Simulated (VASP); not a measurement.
# Co (Pm-3m) in VASP: a series of runs

Runs on Co. Level: PBEsol. Tasks: single point.

Program: VASP 6.6.1. These are calculated values, not measurements. Logs are shortened: lines on timing, memory, paths and dates and some standing lists are left out, and cuts for length are marked.

## Step 1: Starting point

It takes space group Pm-3m (No. 221, cubic). The conventional cell has a = 2.250 Å, b = 2.250 Å, c = 2.250 Å, α = 90.00°, β = 90.00°, γ = 90.00°. Around Co (site symmetry m-3m) lie 6 Co at 2.25 Å.

This isn't the form of Co at room conditions, which is hcp.

## Step 2: Single point, PBEsol

File INCAR:

```
PREC = Accurate ; ENCUT = 520
EDIFF = 1E-6 ; ISMEAR = -1
SIGMA = 0.1 ; LREAL = F
LASPH = T ; NELM = 80
ALGO = Normal ; ISIF = 2
LWAVE = F ; LCHARG = F
GGA = PS ; NBANDS = 10
```

File KPOINTS:

```
Automatic mesh
0
Gamma
  23 23 23
```

File POSCAR:

```
Co
1.0
    2.2498441333      0.0000000000      0.0000000000
    0.0000000000      2.2498441333      0.0000000000
    0.0000000000      0.0000000000      2.2498441333
Co
1
Direct
    0.0000000000      0.0000000000      0.0000000000
```

Potentials or basis: VASP PAW PBE potentials, release 64 (Co).

Launch:

```
$ cat potpaw_PBE.64/Co/POTCAR > POTCAR
$ mpirun -np 1 vasp_std > vasp.out
```

OUTCAR:

```text
PREC = Accurate
   ENCUT = 520
   EDIFF = 1E-6
   ISMEAR = -1
   LREAL = F
   LASPH = T
   NELM = 80
   ISIF = 2
   GGA = PS

 ion  position               nearest neighbor table
   1  0.000  0.000  0.000-

  LATTYP: Found a simple cubic cell.
 ALAT       =     2.2498441333

  Lattice vectors:

 A1 = (   2.2498441333,   0.0000000000,   0.0000000000)
 A2 = (   0.0000000000,   2.2498441333,   0.0000000000)
 A3 = (   0.0000000000,   0.0000000000,   2.2498441333)

Analysis of symmetry for initial positions (statically):
=====================================================================
 Subroutine PRICEL returns:
 Original cell was already a primitive cell.

 Routine SETGRP: Setting up the symmetry group for a
 simple cubic supercell.

 Subroutine GETGRP returns: Found 48 space group operations
 (whereof 48 operations were pure point group operations)
 out of a pool of 48 trial point group operations.

The static configuration has the point symmetry O_h .

Analysis of symmetry for dynamics (positions and initial velocities):
=====================================================================
 Subroutine PRICEL returns:
 Original cell was already a primitive cell.

 Routine SETGRP: Setting up the symmetry group for a
 simple cubic supercell.

 Subroutine GETGRP returns: Found 48 space group operations
 (whereof 48 operations were pure point group operations)
 out of a pool of 48 trial point group operations.

The dynamic configuration has the point symmetry O_h .

 Subroutine INISYM returns: Found 48 space group operations
 (whereof 48 operations are pure point group operations),
 and found     1 'primitive' translations

----------------------------------------------------------------------------------------

                                     Primitive cell

  volume of cell :      11.3883

  direct lattice vectors                    reciprocal lattice vectors
     2.249844133  0.000000000  0.000000000     0.444475235  0.000000000  0.000000000
     0.000000000  2.249844133  0.000000000     0.000000000  0.444475235  0.000000000
     0.000000000  0.000000000  2.249844133     0.000000000  0.000000000  0.444475235

  length of vectors
     2.249844133  2.249844133  2.249844133     0.444475235  0.444475235  0.444475235

  position of ions in fractional coordinates (direct lattice)
     0.000000000  0.000000000  0.000000000

  ion indices of the primitive-cell ions
   primitive index   ion index
                 1           1

----------------------------------------------------------------------------------------

 KPOINTS: Automatic mesh

Automatic generation of k-mesh.
 Grid dimensions read from file:
 generate k-points for:   23   23   23

 Generating k-lattice:

  Cartesian coordinates                     Fractional coordinates (reciprocal lattice)
     0.019325010  0.000000000  0.000000000     0.043478261  0.000000000  0.000000000
     0.000000000  0.019325010  0.000000000     0.000000000  0.043478261  0.000000000
     0.000000000  0.000000000  0.019325010     0.000000000  0.000000000  0.043478261

  Length of vectors
     0.019325010  0.019325010  0.019325010

  Shift w.r.t. Gamma in fractional coordinates (k-lattice)
     0.000000000  0.000000000  0.000000000

 Subroutine IBZKPT returns following result:
 ===========================================

 Found    364 irreducible k-points:

 Following reciprocal coordinates:
            Coordinates               Weight
  0.000000  0.000000  0.000000      1.000000
  0.043478  0.000000  0.000000      6.000000
  0.086957  0.000000  0.000000      6.000000
  0.130435  0.000000  0.000000      6.000000
  0.173913  0.000000  0.000000      6.000000
  0.217391  0.000000  0.000000      6.000000
[... 16 lines left out ...]
  0.478261  0.043478  0.000000     24.000000
  0.086957  0.086957  0.000000     12.000000
 [... further k-points ...]
   k-points           NKPTS =    364   k-points in BZ     NKDIM =    364   number of bands    NBANDS=     10
   number of dos      NEDOS =    301   number of ions     NIONS =      1
   total plane-waves  NPLWV =   5832
   dimension x,y,z NGX =    18 NGY =   18 NGZ =   18
   dimension x,y,z NGXF=    36 NGYF=   36 NGZF=   36
   ions per type =               1
   NGX,Y,Z   is equivalent  to a cutoff of  13.30, 13.30, 13.30 a.u.
   NGXF,Y,Z  is equivalent  to a cutoff of  26.60, 26.60, 26.60 a.u.
 SYSTEM =  unknown system
   PREC   = accura    normal or accurate (medium, high low for compatibility)
   ISTART =      0    job   : 0-new  1-cont  2-samecut
   ICHARG =      2    charge: 1-file 2-atom 10-const
   ISPIN  =      1    spin polarized calculation?
   LNONCOLLINEAR =      F non collinear calculations
   LSORBIT =      F    spin-orbit coupling
   LASPH  =      T    aspherical Exc in radial PAW
   ENCUT  =  520.0 eV  38.22 Ry    6.18 a.u.   4.18  4.18  4.18*2*pi/ulx,y,z
   NELM   =     80;   NELMIN=  2; NELMDL= -5     # of ELM steps
   EDIFF  = 0.1E-05   stopping-criterion for ELM
   LREAL  =      F    real-space projection
   EDIFFG = 0.1E-04   stopping-criterion for IOM
   NSW    =      0    number of steps for IOM
   IBRION =     -1    ionic relax: 0-MD 1-quasi-New 2-CG
   NFREE  =      0    steps in history (QN), initial steepest desc. (CG)
   ISIF   =      2    stress and relaxation
   ISYM   =      2    0-nonsym 1-usesym 2-fastsym
   POTIM  = 0.5000    time-step for ionic-motion
   TEBEG  =    0.0;   TEEND  =   0.0 temperature during run
   PSTRESS=    0.0 pullay stress
   NELECT =       9.0000    total number of electrons
   NUPDOWN=      -1.0000    fix difference up-down
   EMIN   =  10.00;   EMAX   =-10.00  energy-range for DOS
   EFERMI =   0.00;   METHOD = LEGACY
   ISMEAR =    -1;   SIGMA  =   0.10  broadening in eV -4-tet -1-fermi 0-gaus
   EFERMI_NEDOS =   21; number of points for ismear=-14 and -15
   IALGO  =     38    algorithm
   IMIX   =      4    mixing-type and parameters
     AMIX     =   0.40;   BMIX     =  1.00
     AMIX_MAG =   1.60;   BMIX_MAG =  1.00
  volume/ion in A,a.u.               =      11.39        76.85
  Fermi-wavevector in a.u.,A,eV,Ry     =   1.513573  2.860237 31.169611  2.290902
  Thomas-Fermi vector in A             =   2.623346
   LORBIT       =      0    0 simple, 1 ext, 2 COOP (PROOUT), +10 PAW based schemes
   GGA     = PS    functional components
   LHFCALC =     F    Hartree Fock is set to
   AEXX    =    0.0000 exact exchange contribution
   IVDW    =     0    specifies the selected vdW correction
   LEPSILON=     F    determine dielectric tensor
   LRPA    =     F    only Hartree local field effects (RPA)
 non-spin polarized calculation
  energy-cutoff  :      520.00
  volume of cell :       11.39
 maximum number of plane-waves:       320
 NGX is ok and might be reduce to    18
   NGX =  9   NGY =  9   NGZ =  9

 number of electron       8.9999989 magnetization

 Free energy of the ion-electron system (eV)
  ---------------------------------------------------
  ext. energy  EPLUGINS =         0.00000000
  ---------------------------------------------------
  free energy    TOTEN  =        -6.73015365 eV

  energy without entropy =       -6.64110898  energy(sigma->0) =       -6.68563132

 E-fermi :   9.4154     XC(G=0): -13.2041

 val. band max:        9.4146340311   @ k =   0.4348   0.2174   0.0870
 cond. band min:       9.4205229656   @ k =   0.2609   0.2174   0.1304
 fundamental gap:      0.0058889344
 Fermi energy:         9.4154166867

 k-point     1 :       0.0000    0.0000    0.0000
  band No.  band energies     occupation
      1       0.8760      2.00000
      2       5.5841      2.00000
      3       5.5841      2.00000
      4       9.9388      0.01060
      5       9.9388      0.01060
      6       9.9388      0.01060
      7      30.1959      0.00000
      8      30.1959      0.00000
      9      30.1959      0.00000
     10      34.4028      0.00000

 k-point     2 :       0.0435    0.0000    0.0000
  band No.  band energies     occupation
      1       0.9374      2.00000
      2       5.5944      2.00000
      3       5.6172      2.00000
      4       9.9095      0.01419
      5       9.9095      0.01419
      6       9.9412      0.01036
      7      29.3397      0.00000
      8      30.2823      0.00000
      9      30.2823      0.00000
     10      34.3997      0.00000

 k-point     3 :       0.0870    0.0000    0.0000
  band No.  band energies     occupation
      1       1.1198      2.00000
      2       5.6245      2.00000
      3       5.7152      2.00000
      4       9.8245      0.03289
      5       9.8245      0.03289
      6       9.9479      0.00969
      7      27.6316      0.00000
      8      30.5387      0.00000
      9      30.5387      0.00000
     10      34.3905      0.00000

 k-point     4 :       0.1304    0.0000    0.0000
  band No.  band energies     occupation
      1       1.4177      2.00000
      2       5.6725      2.00000
      3       5.8739      2.00000
      4       9.6922      0.11821
      5       9.6922      0.11821
      6       9.9587      0.00871
      7      25.7441      0.00000
      8      30.9572      0.00000
      9      30.9572      0.00000
     10      34.3749      0.00000

 k-point     5 :       0.1739    0.0000    0.0000
  band No.  band energies     occupation
      1       1.8217      2.00000
      2       5.7353      2.00000
      3       6.0867      2.00000
      4       9.5248      0.50185
      5       9.5248      0.50185
      6       9.9726      0.00758
      7      23.8584      0.00000
      8      31.5261      0.00000
      9      31.5261      0.00000
     10      34.3531      0.00000

 k-point     6 :       0.2174    0.0000    0.0000
  band No.  band energies     occupation
      1       2.3177      2.00000
      2       5.8084      2.00000
      3       6.3448      2.00000
      4       9.3369      1.37362
      5       9.3369      1.37362
      6       9.9887      0.00646
      7      22.0375      0.00000
      8      32.2315      0.00000
      9      32.2315      0.00000
     10      34.3253      0.00000
[... 183 lines left out ...]
 k-point    21 :       0.3913    0.0435    0.0000
  band No.  band energies     occupation
      1       4.7101      2.00000
      2       6.1253      2.00000
      3       7.5092      2.00000
      4       8.6694      1.99885
      5       8.7743      1.99672
      6      10.0248      0.00450
      7      16.0814      0.00000
      8      33.4867      0.00000
      9      35.7496      0.00000
     10      36.1998      0.00000

 k-point    22 :       0.4348    0.0435    0.0000
  band No.  band energies     occupation
      1       5.1385      2.00000
      2       6.1689      2.00000
      3       7.6737      2.00000
      4       8.5776      1.99954
      5       8.8185      1.99490
      6      10.0340      0.00411
      7      15.1315      0.00000
      8      33.7450      0.00000
      9      36.2764      0.00000
     10      37.3415      0.00000

 k-point    23 :       0.4783    0.0435    0.0000
  band No.  band energies     occupation
      1       5.3738      2.00000
      2       6.1918      2.00000
      3       7.7401      2.00000
      4       8.5304      1.99971
      5       8.8977      1.98877
      6      10.0388      0.00392
      7      14.5970      0.00000
      8      33.8534      0.00000
      9      36.7504      0.00000
     10      37.7658      0.00000

 k-point    24 :       0.0870    0.0870    0.0000
  band No.  band energies     occupation
      1       1.3612      2.00000
      2       5.7092      2.00000
      3       5.8035      2.00000
      4       9.7075      0.10228
      5       9.8151      0.03609
      6       9.8546      0.02446
      7      27.6195      0.00000
      8      28.2085      0.00000
      9      30.8784      0.00000
     10      35.1531      0.00000

 [... further k-points ...]

------------------------ aborting loop because EDIFF is reached ----------------------------------------

  FORCE on cell =-STRESS in cart. coord.  units (eV):
  Direction    XX          YY          ZZ          XY          YZ          ZX
  --------------------------------------------------------------------------------------
  -------------------------------------------------------------------------------------
  Total       -0.0627262     -0.0627262     -0.0627262      0.0000000      0.0000000      0.0000000
  in kB       -8.8247513     -8.8247513     -8.8247513      0.0000000      0.0000000      0.0000000
  external PRESSURE =      -8.8247513 kB  Pullay stress =       0.0000000 kB

 VOLUME and BASIS-vectors are now :
 -----------------------------------------------------------------------------
  energy-cutoff  :      520.00
  volume of cell :       11.39
      direct lattice vectors                 reciprocal lattice vectors
     2.249844133  0.000000000  0.000000000     0.444475235  0.000000000  0.000000000
     0.000000000  2.249844133  0.000000000     0.000000000  0.444475235  0.000000000
     0.000000000  0.000000000  2.249844133     0.000000000  0.000000000  0.444475235

 POSITION                                       TOTAL-FORCE (eV/Angst)
 -----------------------------------------------------------------------------------
      0.00000      0.00000      0.00000         0.000000      0.000000      0.000000
 -----------------------------------------------------------------------------------
    total drift:                               -0.000000      0.000000      0.000000

  FREE ENERGIE OF THE ION-ELECTRON SYSTEM (eV)
  ---------------------------------------------------
  free  energy   TOTEN  =        -6.7301536495 eV

  energy  without entropy=       -6.6411089837  energy(sigma->0) =       -6.68563132
```

Wall time 17 s (1 thread of Intel Xeon Platinum 8488C (Sapphire Rapids), shared host); peak memory 0.15 GiB.

Results:

| Quantity | Value |
| --- | --- |
| Free energy | -6.7302 eV |
| Pressure | -0.9 GPa |
| Band gap on the k mesh | none (metal or under the smearing width) |

Caveat: the PAW data sets were made with another functional, which shifts forces and pressure a little; the run has no spin polarisation. Spin polarisation is off, so any magnetic state and its effect on volume and gap are missing.

(Part 1 of 3 ends here.)
